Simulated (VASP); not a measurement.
OSZICAR of a VASP run on Si:

**OSZICAR**
```
       N       E                     dE             d eps       ncg     rms          rms(c)
DAV:   1    -0.120585117813E+03   -0.12059E+03   -0.33701E-05   537   0.159E-02    0.493E-03
DAV:   2    -0.120585116264E+03    0.15487E-05   -0.92574E-06   563   0.924E-03    0.356E-03
DAV:   3    -0.120585116181E+03    0.83711E-07   -0.11096E-06   289   0.321E-03    0.201E-03
DAV:   4    -0.120585116193E+03   -0.12365E-07   -0.29352E-07   289   0.216E-03
   1 F= -.12058512E+03 E0= -.12058939E+03  d E =0.128116E-01
```

**Question.** Which electronic solver shows in the log?

**Answer.** It is blocked Davidson (ALGO = Normal, or the opening steps of other solvers). The INCAR had ALGO = Normal.

**Question.** Can the final energy be trusted as converged?

**Answer.** Self-consistency was reached. It stopped with EDIFF = 1E-6, NELM = 100 (PBE GGA, plane waves, VASP's PBE PAW potentials (set 64)).

The cell is a thin slab with vacuum, built from Si (diamond).
